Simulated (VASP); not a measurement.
Computed with r2SCAN meta-GGA, VASP's PBE PAW potentials (set 64) (plane waves; VASP).

A VASP calculation is set up with these files.

INCAR:
```
ALGO=Normal
EDIFF=1E-6
EDIFFG=-0.02
ENCUT=400
IBRION=2
ISIF=3
ISMEAR=0
LASPH=.TRUE.
LCHARG=.FALSE.
LMAXMIX=4
LMIXTAU=.TRUE.
LREAL=.FALSE.
LWAVE=.FALSE.
METAGGA=R2SCAN
NELM=100
NSW=60
PREC=Accurate
SIGMA=0.05
SYSTEM=InAgSe2
```

**POSCAR**
```
InAgSe2
1.0
 -3.0302681045   3.0302681045   5.9366188980
  3.0302681045  -3.0302681045   5.9366188980
  3.0302681045   3.0302681045  -5.9366188980
Ag In Se
2 2 4
Cart
 -0.0000000000   3.0302681045   2.9683094490
  0.0000000000   0.0000000000   0.0000000000
  3.0302681045   0.0000000000   2.9683094490
  0.0000000000   0.0000000000   5.9366188980
  1.5151340523   1.5122075369  -1.4841547245
  1.5151340523   1.5180605676   4.4524641735
  1.5180605676  -1.5151340523   7.4207736225
  1.5122075369   4.5454021568   1.4841547245
```

File KPOINTS:
```
Automatic mesh
0
Gamma
 5 5 5
```

POTCAR, in this order: Ag In_d Se (PBE.64 set). Program: vasp_std.

The run wrote:

### OSZICAR
```
       N       E                     dE             d eps       ncg     rms          rms(c)
DAV:   1     0.475116618537E+03    0.47512E+03   -0.28180E+04  1548   0.145E+03
DAV:   2    -0.840688949622E+02   -0.55919E+03   -0.54355E+03  1597   0.382E+02
DAV:   3    -0.161908343416E+03   -0.77839E+02   -0.75971E+02  1864   0.160E+02
DAV:   4    -0.165952612648E+03   -0.40443E+01   -0.40114E+01  1888   0.363E+01
DAV:   5    -0.166121061505E+03   -0.16845E+00   -0.16821E+00  2277   0.777E+00    0.133E+01
DAV:   6    -0.154263141107E+03    0.11858E+02   -0.13363E+01  1660   0.504E+01    0.111E+01
DAV:   7    -0.149268431244E+03    0.49947E+01   -0.26685E+00  1644   0.112E+01    0.651E+00
DAV:   8    -0.149644067630E+03   -0.37564E+00   -0.13041E+00  1661   0.815E+00    0.213E+00
DAV:   9    -0.148448221868E+03    0.11958E+01   -0.13568E+00  1596   0.759E+00    0.572E-01
DAV:  10    -0.149209814015E+03   -0.76159E+00   -0.34009E-01  1601   0.352E+00    0.477E-01
DAV:  11    -0.149301580883E+03   -0.91767E-01   -0.57473E-02  1747   0.129E+00    0.511E-01
DAV:  12    -0.149281660634E+03    0.19920E-01   -0.17311E-02  1626   0.866E-01    0.436E-01
DAV:  13    -0.149316672304E+03   -0.35012E-01   -0.35255E-02  1686   0.114E+00    0.103E-01
DAV:  14    -0.149316990538E+03   -0.31823E-03   -0.52139E-03  2136   0.343E-01    0.185E-01
DAV:  15    -0.149316785637E+03    0.20490E-03   -0.60327E-05  2087   0.415E-02    0.201E-01
DAV:  16    -0.149317484421E+03   -0.69878E-03   -0.26100E-03  1630   0.320E-01    0.174E-01
DAV:  17    -0.149315572146E+03    0.19123E-02   -0.39826E-03  2078   0.404E-01    0.178E-01
DAV:  18    -0.149317307086E+03   -0.17349E-02   -0.99614E-04  1617   0.194E-01    0.128E-01
DAV:  19    -0.149317269974E+03    0.37112E-04   -0.17665E-05  2106   0.275E-02    0.129E-01
DAV:  20    -0.149317319621E+03   -0.49647E-04   -0.21433E-06  1218   0.143E-02    0.132E-01
DAV:  21    -0.149317617348E+03   -0.29773E-03   -0.43590E-04  1764   0.172E-01    0.786E-02
DAV:  22    -0.149317677545E+03   -0.60197E-04   -0.85879E-05  1721   0.592E-02    0.754E-02
DAV:  23    -0.149317678498E+03   -0.95267E-06   -0.31085E-06  1444   0.131E-02
   1 F= -.14931768E+03 E0= -.14931768E+03  d E =-.149318E+03
       N       E                     dE             d eps       ncg     rms          rms(c)
DAV:   1    -0.149971000274E+03   -0.65332E+00   -0.16173E+01  1797   0.456E+01    0.558E+00
DAV:   2    -0.149394791503E+03    0.57621E+00   -0.17327E+00  1749   0.162E+01    0.210E+00
DAV:   3    -0.149348542221E+03    0.46249E-01   -0.22019E-01  1794   0.486E+00    0.155E+00
DAV:   4    -0.149298565737E+03    0.49976E-01   -0.14350E-01  1896   0.425E+00    0.520E-01
DAV:   5    -0.149348009358E+03   -0.49444E-01   -0.35828E-02  1578   0.142E+00    0.399E-01
DAV:   6    -0.149336245233E+03    0.11764E-01   -0.73544E-03  1572   0.569E-01    0.290E-01
DAV:   7    -0.149346567025E+03   -0.10322E-01   -0.10161E-02  1560   0.780E-01    0.645E-02
DAV:   8    -0.149347446455E+03   -0.87943E-03   -0.27003E-03  1572   0.329E-01    0.983E-02
DAV:   9    -0.149347652732E+03   -0.20628E-03   -0.12949E-04  1890   0.853E-02    0.700E-02
DAV:  10    -0.149347900668E+03   -0.24794E-03   -0.25520E-04  1707   0.115E-01    0.243E-02
DAV:  11    -0.149347967986E+03   -0.67318E-04   -0.14211E-04  1789   0.833E-02    0.251E-02
DAV:  12    -0.149347966422E+03    0.15638E-05   -0.21789E-05  1498   0.342E-02    0.261E-02
DAV:  13    -0.149347948595E+03    0.17827E-04   -0.38263E-05  1758   0.300E-02    0.140E-02
DAV:  14    -0.149347955328E+03   -0.67332E-05   -0.59000E-06  1620   0.211E-02    0.117E-02
DAV:  15    -0.149347954204E+03    0.11238E-05   -0.19421E-06  1029   0.109E-02    0.886E-03
DAV:  16    -0.149347955782E+03   -0.15777E-05   -0.49676E-07   870   0.652E-03    0.504E-03
DAV:  17    -0.149347957035E+03   -0.12526E-05   -0.15288E-06   901   0.606E-03    0.356E-03
DAV:  18    -0.149347956641E+03    0.39403E-06   -0.32433E-07   849   0.512E-03
   2 F= -.14934796E+03 E0= -.14934796E+03  d E =-.302781E-01
       N       E                     dE             d eps       ncg     rms          rms(c)
DAV:   1    -0.149355302577E+03   -0.73455E-02   -0.17373E-01  1797   0.456E+00    0.584E-01
DAV:   2    -0.149348789106E+03    0.65135E-02   -0.20471E-02  1658   0.183E+00    0.213E-01
DAV:   3    -0.149348350201E+03    0.43890E-03   -0.22843E-03  1882   0.500E-01    0.145E-01
DAV:   4    -0.149347815708E+03    0.53449E-03   -0.15514E-03  1845   0.429E-01    0.512E-02
DAV:   5    -0.149348361886E+03   -0.54618E-03   -0.47503E-04  1566   0.170E-01    0.435E-02
DAV:   6    -0.149348334381E+03    0.27505E-04   -0.52950E-05  1563   0.470E-02    0.346E-02
DAV:   7    -0.149348346650E+03   -0.12269E-04   -0.72631E-05  1571   0.657E-02    0.545E-03
DAV:   8    -0.149348373525E+03   -0.26875E-04   -0.42496E-05  1548   0.434E-02    0.775E-03
DAV:   9    -0.149348376787E+03   -0.32625E-05   -0.10387E-06  1134   0.769E-03    0.551E-03
DAV:  10    -0.149348378338E+03   -0.15515E-05   -0.11281E-06  1007   0.871E-03    0.245E-03
DAV:  11    -0.149348378421E+03   -0.82117E-07   -0.31045E-06  1300   0.122E-02
   3 F= -.14934838E+03 E0= -.14934838E+03  d E =-.306999E-01
       N       E                     dE             d eps       ncg     rms          rms(c)
DAV:   1    -0.149353349451E+03   -0.49711E-02   -0.59871E-01  1551   0.335E+00    0.538E-01
DAV:   2    -0.149357285502E+03   -0.39361E-02   -0.34410E-02  1872   0.940E-01    0.124E-01
DAV:   3    -0.149357538446E+03   -0.25294E-03   -0.10959E-03  1968   0.217E-01    0.941E-02
DAV:   4    -0.149357508531E+03    0.29915E-04   -0.21353E-04  1822   0.888E-02    0.444E-02
DAV:   5    -0.149357514922E+03   -0.63907E-05   -0.11804E-04  1761   0.677E-02    0.153E-02
DAV:   6    -0.149357552272E+03   -0.37350E-04   -0.50923E-05  1802   0.439E-02    0.862E-03
DAV:   7    -0.149357557934E+03   -0.56624E-05   -0.36840E-06  1631   0.129E-02    0.682E-03
DAV:   8    -0.149357554518E+03    0.34165E-05   -0.10713E-06  1043   0.851E-03    0.540E-03
DAV:   9    -0.149357556585E+03   -0.20667E-05   -0.19191E-06  1026   0.123E-02    0.211E-03
DAV:  10    -0.149357557826E+03   -0.12414E-05   -0.52426E-07   873   0.630E-03    0.143E-03
DAV:  11    -0.149357557830E+03   -0.41236E-08   -0.10107E-07   849   0.250E-03
   4 F= -.14935756E+03 E0= -.14935756E+03  d E =-.917941E-02
       N       E                     dE             d eps       ncg     rms          rms(c)
DAV:   1    -0.149354822430E+03    0.27354E-02   -0.98969E-01  1551   0.431E+00    0.700E-01
DAV:   2    -0.149361312054E+03   -0.64896E-02   -0.56935E-02  1872   0.121E+00    0.160E-01
DAV:   3    -0.149361721703E+03   -0.40965E-03   -0.18108E-03  1965   0.280E-01    0.122E-01
DAV:   4    -0.149361669657E+03    0.52046E-04   -0.35304E-04  1827   0.113E-01    0.573E-02
DAV:   5    -0.149361679306E+03   -0.96492E-05   -0.19513E-04  1761   0.870E-02    0.196E-02
DAV:   6    -0.149361740011E+03   -0.60705E-04   -0.83663E-05  1808   0.558E-02    0.109E-02
DAV:   7    -0.149361749238E+03   -0.92271E-05   -0.65039E-06  1781   0.167E-02    0.908E-03
DAV:   8    -0.149361744994E+03    0.42445E-05   -0.15914E-06  1049   0.102E-02    0.736E-03
DAV:   9    -0.149361746828E+03   -0.18341E-05   -0.31482E-06  1298   0.155E-02    0.380E-03
DAV:  10    -0.149361749200E+03   -0.23725E-05   -0.94886E-07  1014   0.747E-03    0.233E-03
DAV:  11    -0.149361749182E+03    0.18031E-07   -0.11833E-07   837   0.265E-03
   5 F= -.14936175E+03 E0= -.14936175E+03  d E =-.133708E-01
```

**OUTCAR**
```
------------------------ aborting loop because EDIFF is reached ----------------------------------------
  FORCE on cell =-STRESS in cart. coord.  units (eV):
  Direction    XX          YY          ZZ          XY          YZ          ZX
  --------------------------------------------------------------------------------------
  Total        0.1409171      0.1409171     -0.1091215      0.0000000      0.0000000     -0.0000000
  in kB        1.0085808      1.0085808     -0.7810116      0.0000000      0.0000000     -0.0000000
  external PRESSURE =       0.4120500 kB  Pullay stress =       0.0000000 kB
  volume of cell :      223.85
      direct lattice vectors                 reciprocal lattice vectors
    -3.059151977  3.059151977  5.980004520     0.000000000  0.163443988  0.083611977
     3.059151977 -3.059151977  5.980004520     0.163443988  0.000000000  0.083611977
     3.059151977  3.059151977 -5.980004520     0.163443988  0.163443988  0.000000000
 POSITION                                       TOTAL-FORCE (eV/Angst)
 -----------------------------------------------------------------------------------
      0.00000      3.05915      2.99000        -0.000000      0.000000      0.000000
     -0.00000      0.00000      0.00000        -0.000000      0.000000      0.000000
      3.05915      0.00000      2.99000        -0.000000      0.000000      0.000000
      0.00000      0.00000      5.98000        -0.000000      0.000000      0.000000
      1.52958      1.56704     -1.49500        -0.000000     -0.003518     -0.000000
      1.52958      1.49211      4.48500        -0.000000      0.003518      0.000000
      4.55126      1.52958      1.49500         0.003518      0.000000      0.000000
     -1.49211      1.52958      7.47501        -0.003518      0.000000     -0.000000
 -----------------------------------------------------------------------------------
    total drift:                               -0.000350     -0.000350     -0.000141
  FREE ENERGIE OF THE ION-ELECTRON SYSTEM (eV)
  ---------------------------------------------------
  free  energy   TOTEN  =      -149.3617491825 eV

  energy  without entropy=     -149.3617491823  energy(sigma->0) =     -149.36174918

 reached required accuracy - stopping structural energy minimisation
```
(Selected blocks of OUTCAR.)

### CONTCAR
```
InAgSe2
   1.00000000000000
    -3.0591519770139426    3.0591519770139426    5.9800045197650249
     3.0591519770139426   -3.0591519770139426    5.9800045197650249
     3.0591519770139426    3.0591519770139426   -5.9800045197650249
  Ag              In              Se
     2     2     4
Direct
     0.7500000000000000    0.2500000000000000    0.5000000000000000
     0.0000000000000000    0.0000000000000000    0.0000000000000000
     0.2500000000000000    0.7500000000000000    0.5000000000000000
     0.5000000000000000    0.5000000000000000    0.0000000000000000
     0.1311236420237497    0.1250000000000000    0.5061236420237497
     0.6188763579762503    0.6250000000000000    0.4938763579762503
     0.3750000000000000    0.8688763579762503    0.9938763579762503
     0.8750000000000000    0.3811236420237497    0.0061236420237497
```

File OUTCAR:
```
 val. band max:        3.1305727736   @ k =   0.0000   0.0000   0.0000

 cond. band min:       3.5128548726   @ k =   0.0000   0.0000   0.0000


 Fermi energy:         3.3219193306

 k-point     1 :       0.0000    0.0000    0.0000
  band No.  band energies     occupation
      1     -12.1526      2.00000
      2     -12.1526      2.00000
      3     -12.1520      2.00000
      4     -11.9081      2.00000
      5     -11.8868      2.00000
      6     -11.8868      2.00000
      7     -11.8011      2.00000
      8     -11.7887      2.00000
      9     -11.7866      2.00000
     10     -11.7687      2.00000
     11     -10.6315      2.00000
     12      -9.4299      2.00000
     13      -9.4299      2.00000
     14      -9.4203      2.00000
     15      -3.2449      2.00000
     16      -1.8812      2.00000
     17      -1.1028      2.00000
     18      -1.0475      2.00000
     19      -0.7962      2.00000
     20      -0.7962      2.00000
     21      -0.6551      2.00000
     22      -0.5230      2.00000
     23      -0.5230      2.00000
     24      -0.4956      2.00000
     25      -0.1101      2.00000
     26      -0.1101      2.00000
     27       0.0293      2.00000
     28       0.0886      2.00000
     29       0.2406      2.00000
     30       0.7997      2.00000
     31       1.1750      2.00000
     32       1.3114      2.00000
     33       1.3114      2.00000
     34       2.9891      2.00000
     35       2.9891      2.00000
     36       3.1306      2.00000
     37       3.5129      0.00000
     38       5.9664      0.00000
     39       6.3309      0.00000
     40       7.8658      0.00000
     41       7.8659      0.00000
     42       8.0327      0.00000
     43       8.4810      0.00000

 k-point     2 :       0.2000   -0.0000    0.0000
  band No.  band energies     occupation
      1     -12.1580      2.00000
      2     -12.1523      2.00000
      3     -12.1399      2.00000
      4     -11.9232      2.00000
      5     -11.8992      2.00000
...
```

Energy and stress use the plane-wave basis of the starting cell. Unless said otherwise, spin-orbit coupling is left out, though it shifts the bands of the heavy elements here.

The structure was generated: InAgSe2 was put into the chalcopyrite type (I-42d), which need not be its known phase. This run relaxes it. Symmetry was kept, so distortions that lower it aren't found. The start is the result of an earlier pass.
